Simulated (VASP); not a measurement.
# PbO (Litharge): the band gap up a ladder of functionals, part 2 of 9

Aim: the band gap of PbO (Litharge) at many levels of theory on one cell, with the cost of each. LASPH is on for some levels and off for others; the table marks which. The start is a cell from a database of measured crystal structures.

VASP 6.6.1, plane waves and PAW; the level of theory is named at each step.

Still holding for the runs below: Spin-orbit coupling is off here; it can split and shift levels that hold much weight on Pb by tenths of an eV or more.

So far, least gap on mesh and path (eV): step 2 (bands, level LDA, k 4×4×3) 1.09.

The database entry behind the starting cell differs from later determinations by our own check (an axis about 0.4 % long against later determinations), so it need not match the best structure at ambient conditions.

**3. Bands with PBEsol, k 4×4×3**

This step: PBEsol; plane waves and PAW (Pb_d, O) (VASP 6.6.1).

PBEsol restores the gradient expansion of exchange and is tuned for the cells of solids.

INCAR

```
SYSTEM = PbO
PREC = Accurate
ENCUT = 520
EDIFF = 1E-06
NELM = 100
ISMEAR = 0
SIGMA = 0.02
LREAL = .FALSE.
ALGO = Normal
GGA = PS
NBANDS = 34
LORBIT = 11
LWAVE = .FALSE.
LCHARG = .FALSE.
KPAR = 4
NCORE = 2
```

POSCAR

```
PbO
1.0
    3.9900000000      0.0000000000      0.0000000000
    0.0000000000      3.9900000000      0.0000000000
    0.0000000000      0.0000000000      5.0100000000
Pb O
2 2
Direct
    0.0000000000      0.5000000000      0.2400000000
    0.5000000000      0.0000000000      0.7600000000
    0.0000000000      0.0000000000      0.0000000000
    0.5000000000      0.5000000000      0.0000000000
```

KPOINTS

```
Automatic mesh
0
Gamma
4 4 3
0 0 0
```

KPOINTS_OPT

```
Line mode
16
Line-mode
Reciprocal
  0.00000000   0.00000000   0.00000000 GAMMA
  0.00000000   0.50000000   0.00000000 X

  0.00000000   0.50000000   0.00000000 X
  0.50000000   0.50000000   0.00000000 M

  0.50000000   0.50000000   0.00000000 M
  0.00000000   0.00000000   0.00000000 GAMMA

  0.00000000   0.00000000   0.00000000 GAMMA
  0.00000000   0.00000000   0.50000000 Z

  0.00000000   0.00000000   0.50000000 Z
  0.00000000   0.50000000   0.50000000 R

  0.00000000   0.50000000   0.50000000 R
  0.50000000   0.50000000   0.50000000 A

  0.50000000   0.50000000   0.50000000 A
  0.00000000   0.00000000   0.50000000 Z

  0.00000000   0.50000000   0.00000000 X
  0.00000000   0.50000000   0.50000000 R

  0.50000000   0.50000000   0.00000000 M
  0.50000000   0.50000000   0.50000000 A
```

PAW data sets: Pb_d and O (PBE family, release 64).

Run with:

```sh
$ mpirun -np 8 vasp_std
```

Numbers of over 12 decimals in the logs are rounded to 6 here.

Log:

```text
[banner, memory and clock lines left out]
running    8 mpi-ranks, on    1 nodes
 distrk:  each k-point on    2 cores,    4 groups
 distr:  one band on    2 cores,    1 groups

 POSCAR found type information on POSCAR PbO
 POSCAR found :  2 types and       4 ions
 [... a notice as in an earlier step ...]

 LDA part: xc-table for (Slater+PW92), standard interpolation
 POSCAR, INCAR and KPOINTS ok, starting setup
 FFT: planning ... GRIDC
 FFT: planning ... GRID_SOFT
 FFT: planning ... GRID
 WAVECAR not read
 entering main loop
       N       E                     dE             d eps       ncg     rms          rms(c)
DAV:   1     0.458329825452E+03    0.45833E+03   -0.18929E+04   816   0.140E+03
DAV:   2     0.302012804786E+02   -0.42813E+03   -0.40087E+03   832   0.389E+02
DAV:   3    -0.244188433898E+02   -0.54620E+02   -0.52977E+02   994   0.152E+02
DAV:   4    -0.268991728723E+02   -0.24803E+01   -0.24715E+01  1000   0.330E+01
DAV:   5    -0.269831520821E+02   -0.83979E-01   -0.83955E-01  1104   0.636E+00    0.114E+01
DAV:   6    -0.231217719854E+02    0.38614E+01   -0.18083E+01  1244   0.309E+01    0.539E+00
DAV:   7    -0.229126664204E+02    0.20911E+00   -0.23910E+00  1054   0.958E+00    0.241E+00
DAV:   8    -0.228700396189E+02    0.42627E-01   -0.49276E-01   936   0.380E+00    0.802E-01
DAV:   9    -0.228620226985E+02    0.80169E-02   -0.36154E-02  1264   0.126E+00    0.277E-01
DAV:  10    -0.228625643226E+02   -0.54162E-03   -0.85727E-03  1074   0.597E-01    0.671E-02
DAV:  11    -0.228624422406E+02    0.12208E-03   -0.89691E-04  1328   0.228E-01    0.464E-02
DAV:  12    -0.228624234508E+02    0.18790E-04   -0.14439E-04  1212   0.941E-02    0.103E-02
DAV:  13    -0.228624211664E+02    0.22844E-05   -0.23081E-05  1198   0.363E-02    0.428E-03
DAV:  14    -0.228624209886E+02    0.17785E-06   -0.29633E-06   880   0.963E-03
   1 F= -.22862421E+02 E0= -.22862421E+02  d E =-.218164E-22
 Start KPOINTS_OPT (optional k-point list driver)
k-point batch [1-12\144]
       N       E                     dE             ncg
DAV:   1     0.277205148454E+04   -0.11933E+04      816
DAV:   2    -0.227751628677E+04   -0.50496E+04      840
DAV:   3    -0.290235428246E+04   -0.62484E+03      946
DAV:   4    -0.293261080733E+04   -0.30257E+02     1006
DAV:   5    -0.293368063305E+04   -0.10698E+01     1128
DAV:   6    -0.293371780534E+04   -0.37172E-01     1146
DAV:   7    -0.293371836921E+04   -0.56387E-03     1136
DAV:   8    -0.293371838608E+04   -0.16866E-04      990
DAV:   9    -0.293371838625E+04   -0.16533E-06      712
[...]
k-point batch [133-144\144]
       N       E                     dE             ncg
DAV:   1     0.260245065291E+04   -0.14477E+05      816
DAV:   2    -0.230871439867E+04   -0.49112E+04      840
DAV:   3    -0.292558537613E+04   -0.61687E+03     1014
DAV:   4    -0.295289573936E+04   -0.27310E+02      992
DAV:   5    -0.295388734964E+04   -0.99161E+00     1168
DAV:   6    -0.295392011959E+04   -0.32770E-01     1092
DAV:   7    -0.295392117562E+04   -0.10560E-02     1154
DAV:   8    -0.295392118254E+04   -0.69262E-05     1036
DAV:   9    -0.295392118267E+04   -0.13004E-06      708
```

Run time: 36 s. Hardware: 8 MPI ranks of AMD EPYC 7R43, shared host; peak memory 1.2 GiB; 4.7 min of CPU time.

From OUTCAR (step 3):

```text
 Found     12 irreducible k-points:

   NELECT =      40.0000    total number of electrons

 E-fermi :   5.0260

 k-point     1 :       0.0000    0.0000    0.0000
  band No.  band energies     occupation
    ...
     16       0.7037      2.00000
     17       3.2534      2.00000
     18       3.3346      2.00000
     19       3.3346      2.00000
     20       4.8936      2.00000
     21       7.2462      0.00000
     22      10.4082      0.00000
     23      10.4272      0.00000
     24      10.4272      0.00000
     25      11.4582      0.00000
    ...

 k-point     2 :       0.2500    0.0000    0.0000
  band No.  band energies     occupation
    ...
     16       1.0702      2.00000
     17       2.4600      2.00000
     18       2.9249      2.00000
     19       3.0244      2.00000
     20       4.6927      2.00000
     21       8.3979      0.00000
     22       8.4089      0.00000
     23      10.3685      0.00000
     24      10.7491      0.00000
     25      11.2774      0.00000
    ...

  Total       -0.3379648     -0.3379648     -0.5386214      0.0000000     -0.0000000      0.0000000
  in kB       -6.7888870     -6.7888870    -10.8195862      0.0000000     -0.0000000      0.0000000
  external PRESSURE =      -8.1324534 kB  Pullay stress =       0.0000000 kB

 POSITION                                       TOTAL-FORCE (eV/Angst)
 -----------------------------------------------------------------------------------
      0.00000      1.99500      1.20240         0.000000      0.000000     -0.290374
      1.99500      0.00000      3.80760        -0.000000      0.000000      0.290374
      0.00000      0.00000      0.00000         0.000000      0.000000      0.000000
      1.99500      1.99500      0.00000         0.000000     -0.000000      0.000000
 -----------------------------------------------------------------------------------
    total drift:                                0.000000      0.000000      0.000000

  FREE ENERGIE OF THE ION-ELECTRON SYSTEM (eV)
  ---------------------------------------------------
  free  energy   TOTEN  =       -22.8624209886 eV

  energy  without entropy=      -22.8624209886  energy(sigma->0) =      -22.86242099

 total charge
# of ion       s       p       d       tot
------------------------------------------
    1        1.366   0.624   9.875  11.866
    2        1.366   0.624   9.875  11.866
    3        1.574   3.366   0.000   4.940
    4        1.574   3.366   0.000   4.940
--------------------------------------------------
tot          5.880   7.980  19.750  33.610

[... 9 parts as in an earlier step ...]

[... 5 further parts left out ...]
```

The PAW data sets were made with PBE, which is usual practice but a small mismatch for other functionals.

Numbers from this step:

| Property | Result |
| --- | --- |
| free energy (TOTEN) | -22.86 eV |
| Fermi energy | 5.026 eV |
| pressure | -0.8132 GPa |
| least gap on mesh and path | 1.091 eV |
| least direct gap on mesh and path | 2.044 eV |

Electronic bands along the path, in eV, zero at the valence-band top; v1 is the highest filled band, c1 the lowest empty one:

```
          point     v4     v3     v2     v1    c1    c2    c3    c4
              Γ  -1.65  -1.57  -1.57  -0.01  2.34  5.50  5.52  5.52
0.53 of the way  -2.49  -2.03  -1.92  -0.28  3.42  3.56  5.46  5.89
              X  -2.93  -2.93  -1.65  -1.65  3.33  3.33  6.57  6.57
0.47 of the way  -2.22  -2.22  -1.41  -1.41  2.57  2.57  5.38  5.38
              M  -1.66  -1.66  -0.95  -0.95  1.09  1.09  5.16  5.16
0.47 of the way  -2.76  -2.73  -1.16  -0.58  2.82  3.21  4.71  5.18
              Γ  -1.65  -1.57  -1.57  -0.01  2.34  5.50  5.52  5.52
0.47 of the way  -1.67  -1.58  -1.58  -0.30  2.02  4.53  4.53  5.01
              Z  -1.69  -1.60  -1.60  -0.93  1.93  3.89  3.89  4.17
0.53 of the way  -2.35  -2.05  -1.09  -0.91  2.22  3.15  4.60  6.62
              R  -2.89  -2.89  -0.97  -0.97  3.03  3.03  6.21  6.21
0.47 of the way  -1.75  -1.75  -1.41  -1.41  3.35  3.35  4.62  4.62
              A  -2.27  -2.27  -0.96  -0.96  3.38  3.38  4.70  4.70
0.53 of the way  -2.87  -1.52  -1.20  -1.00  2.33  3.65  3.66  6.53
              Z  -1.69  -1.60  -1.60  -0.93  1.93  3.89  3.89  4.17
      jump to X  -2.93  -2.93  -1.65  -1.65  3.33  3.33  6.57  6.57
0.47 of the way  -2.91  -2.91  -1.30  -1.30  3.19  3.19  6.41  6.41
              R  -2.89  -2.89  -0.97  -0.97  3.03  3.03  6.21  6.21
      jump to M  -1.66  -1.66  -0.95  -0.95  1.09  1.09  5.16  5.16
0.47 of the way  -1.95  -1.95  -0.95  -0.95  1.84  1.84  5.44  5.44
              A  -2.27  -2.27  -0.96  -0.96  3.38  3.38  4.70  4.70
```

Of the projections kept (Pb, O), the largest for each band there, as a share of the weight inside these atoms' spheres; weight between the spheres isn't counted:

```
point       v4       v3      v2      v1       c1       c2       c3       c4
    Γ   O 0.93   O 0.91  O 0.91  O 0.62  Pb 0.82  Pb 0.95  Pb 0.65  Pb 0.65
    X   O 0.81   O 0.81  O 0.62  O 0.62  Pb 0.57  Pb 0.57  Pb 0.57  Pb 0.57
    M  Pb 0.56  Pb 0.56  O 0.97  O 0.97  Pb 0.84  Pb 0.84  Pb 0.86  Pb 0.86
    Γ   O 0.93   O 0.91  O 0.91  O 0.62  Pb 0.82  Pb 0.95  Pb 0.65  Pb 0.65
    Z   O 0.93   O 0.90  O 0.90  O 0.78  Pb 0.90  Pb 0.91  Pb 0.91  Pb 0.87
    R   O 0.82   O 0.82  O 0.70  O 0.70   O 0.59   O 0.59  Pb 0.84  Pb 0.84
```

Force by atom:

```
atom  x (eV/Å)  y (eV/Å)  z (eV/Å)   size
 Pb1     0.000     0.000    -0.290  0.290
 Pb2     0.000     0.000     0.290  0.290
  O3     0.000     0.000     0.000  0.000
  O4     0.000     0.000     0.000  0.000
```

The gap is 1.09 eV, indirect. That is the gap of LDA again; the cost is about the same.

**4. Bands with PBE, k 4×4×3**

This step: PBE; plane waves and PAW (Pb_d, O) (VASP 6.6.1).

PBE, the usual starting point, adds the gradient of the density.

INCAR, as its differences from that of step 3:

```diff
@@ -9,3 +9,3 @@
 ALGO = Normal
-GGA = PS
+GGA = PE
 NBANDS = 34
```

POSCAR is that of step 3.

KPOINTS is that of step 3.

KPOINTS_OPT is that of step 3.

Run with:

```sh
$ mpirun -np 8 vasp_std
```

Log:

```text
[banner, memory and clock lines left out]
running    8 mpi-ranks, on    1 nodes
[...]
LDA part: xc-table for (Slater+PW92), standard interpolation
 POSCAR, INCAR and KPOINTS ok, starting setup
[...]
entering main loop
       N       E                     dE             d eps       ncg     rms          rms(c)
DAV:   1     0.461556917772E+03    0.46156E+03   -0.18963E+04   816   0.140E+03
DAV:   2     0.316955879817E+02   -0.42986E+03   -0.40233E+03   832   0.390E+02
DAV:   3    -0.235387934526E+02   -0.55234E+02   -0.53627E+02  1002   0.153E+02
DAV:   4    -0.260183574355E+02   -0.24796E+01   -0.24717E+01   992   0.332E+01
[...]
DAV:  12    -0.214320576470E+02    0.20200E-04   -0.19855E-04  1186   0.107E-01    0.140E-02
DAV:  13    -0.214320560740E+02    0.15729E-05   -0.32643E-05  1056   0.356E-02    0.569E-03
DAV:  14    -0.214320556750E+02    0.39906E-06   -0.28769E-06   944   0.103E-02
   1 F= -.21432056E+02 E0= -.21432056E+02  d E =-.332478E-19
 Start KPOINTS_OPT (optional k-point list driver)
k-point batch [1-12\144]
       N       E                     dE             ncg
DAV:   1     0.285022096499E+04   -0.11151E+04      816
DAV:   2    -0.220888982310E+04   -0.50591E+04      840
DAV:   3    -0.283788115251E+04   -0.62899E+03      944
DAV:   4    -0.286813650120E+04   -0.30255E+02     1014
DAV:   5    -0.286920486740E+04   -0.10684E+01     1120
DAV:   6    -0.286924179451E+04   -0.36927E-01     1130
DAV:   7    -0.286924248059E+04   -0.68607E-03     1144
DAV:   8    -0.286924250838E+04   -0.27794E-04     1006
DAV:   9    -0.286924250856E+04   -0.17809E-06      720
[...]
k-point batch [133-144\144]
       N       E                     dE             ncg
DAV:   1     0.267897641636E+04   -0.14401E+05      816
DAV:   2    -0.223895350271E+04   -0.49179E+04      840
DAV:   3    -0.286078459003E+04   -0.62183E+03     1012
DAV:   4    -0.288821401752E+04   -0.27429E+02      992
DAV:   5    -0.288920634525E+04   -0.99233E+00     1168
DAV:   6    -0.288923841631E+04   -0.32071E-01     1090
DAV:   7    -0.288923946920E+04   -0.10529E-02     1178
DAV:   8    -0.288923947631E+04   -0.71101E-05      986
DAV:   9    -0.288923947645E+04   -0.13812E-06      714
```

Elapsed: 38 s, on 8 MPI ranks; peak memory 1.3 GiB.

OUTCAR, selected parts (step 4):

```text
  Total        1.7273707      1.7273707      1.1336265      0.0000000      0.0000000      0.0000000
  in kB       34.6986526     34.6986526     22.7717831      0.0000000      0.0000000      0.0000000
  external PRESSURE =      30.7230294 kB  Pullay stress =       0.0000000 kB

 POSITION                                       TOTAL-FORCE (eV/Angst)
 -----------------------------------------------------------------------------------
      0.00000      1.99500      1.20240         0.000000      0.000000      0.026946
      1.99500      0.00000      3.80760        -0.000000     -0.000000     -0.026946
      0.00000      0.00000      0.00000        -0.000000     -0.000000      0.000000
      1.99500      1.99500      0.00000        -0.000000      0.000000      0.000000
 -----------------------------------------------------------------------------------
    total drift:                                0.000000      0.000000      0.000000

  FREE ENERGIE OF THE ION-ELECTRON SYSTEM (eV)
  ---------------------------------------------------
  free  energy   TOTEN  =       -21.4320556750 eV

  energy  without entropy=      -21.4320556750  energy(sigma->0) =      -21.43205567

[... 2 parts as in an earlier step ...]

[... 1 further part left out ...]
[key lines of the parts left out:]
E-fermi :   5.1970
```

At this level the cell is under a pressure of 3.1 GPa, so at these settings it is away from equilibrium.

Electronic bands along the path, in eV, zero at the valence-band top; v1 is the highest filled band, c1 the lowest empty one:

```
          point     v4     v3     v2     v1    c1    c2    c3    c4
              Γ  -1.65  -1.56  -1.56  -0.01  2.41  5.54  5.54  5.60
0.53 of the way  -2.47  -2.02  -1.91  -0.29  3.47  3.62  5.53  5.91
              X  -2.90  -2.90  -1.64  -1.64  3.38  3.38  6.61  6.61
0.47 of the way  -2.20  -2.20  -1.41  -1.41  2.62  2.62  5.43  5.43
              M  -1.66  -1.66  -0.96  -0.96  1.15  1.15  5.25  5.25
0.47 of the way  -2.74  -2.71  -1.16  -0.60  2.86  3.28  4.76  5.23
              Γ  -1.65  -1.56  -1.56  -0.01  2.41  5.54  5.54  5.60
0.47 of the way  -1.67  -1.58  -1.58  -0.31  2.12  4.57  4.57  5.07
              Z  -1.69  -1.59  -1.59  -0.94  2.03  3.94  3.94  4.23
0.53 of the way  -2.34  -2.04  -1.09  -0.92  2.28  3.22  4.64  6.66
              R  -2.87  -2.87  -0.98  -0.98  3.08  3.08  6.24  6.24
0.47 of the way  -1.75  -1.75  -1.41  -1.41  3.39  3.39  4.67  4.67
              A  -2.26  -2.26  -0.96  -0.96  3.41  3.41  4.76  4.76
0.53 of the way  -2.84  -1.52  -1.20  -1.01  2.41  3.68  3.73  6.58
              Z  -1.69  -1.59  -1.59  -0.94  2.03  3.94  3.94  4.23
      jump to X  -2.90  -2.90  -1.64  -1.64  3.38  3.38  6.61  6.61
0.47 of the way  -2.89  -2.89  -1.30  -1.30  3.24  3.24  6.44  6.44
              R  -2.87  -2.87  -0.98  -0.98  3.08  3.08  6.24  6.24
      jump to M  -1.66  -1.66  -0.96  -0.96  1.15  1.15  5.25  5.25
0.47 of the way  -1.94  -1.94  -0.96  -0.96  1.89  1.89  5.52  5.52
              A  -2.26  -2.26  -0.96  -0.96  3.41  3.41  4.76  4.76
```

Of the projections kept (Pb, O), the largest for each band there, as a share of the weight inside these atoms' spheres; weight between the spheres isn't counted:

```
point       v4       v3      v2      v1       c1       c2       c3       c4
    Γ   O 0.93   O 0.91  O 0.91  O 0.62  Pb 0.82  Pb 0.66  Pb 0.66  Pb 0.97
    X   O 0.82   O 0.82  O 0.62  O 0.62  Pb 0.58  Pb 0.58  Pb 0.78  Pb 0.78
    M  Pb 0.56  Pb 0.56  O 0.97  O 0.97  Pb 0.84  Pb 0.84  Pb 0.86  Pb 0.86
    Γ   O 0.93   O 0.91  O 0.91  O 0.62  Pb 0.82  Pb 0.66  Pb 0.66  Pb 0.97
    Z   O 0.93   O 0.90  O 0.90  O 0.78  Pb 0.91  Pb 0.92  Pb 0.92  Pb 0.87
    R   O 0.82   O 0.82  O 0.70  O 0.70   O 0.58   O 0.58  Pb 0.84  Pb 0.84
```

The gap is 1.15 eV, indirect. Against LDA that is +0.06 eV; the cost is about the same.

(Part 2 of 9 ends here.)

[Lines on the potential files, build, host, timing and source positions are cut from VASP's logs without a mark.]

[Logs are printed without paths, hosts, clocks, repeated set-up lines and the standing remarks that a program may print on its own settings, such as how far it seeks lower states.]

[Hosts, paths, dates, database ids (printed as entryN), source tags and the programs' standing remarks are cut or masked in the printed files.]

[A measured line is paired with the nearest computed mode of its activity, which favours agreement.]

[In band tables of VASP the shares of atoms and orbitals are scaled to a sum of 1 inside the atoms' spheres.]
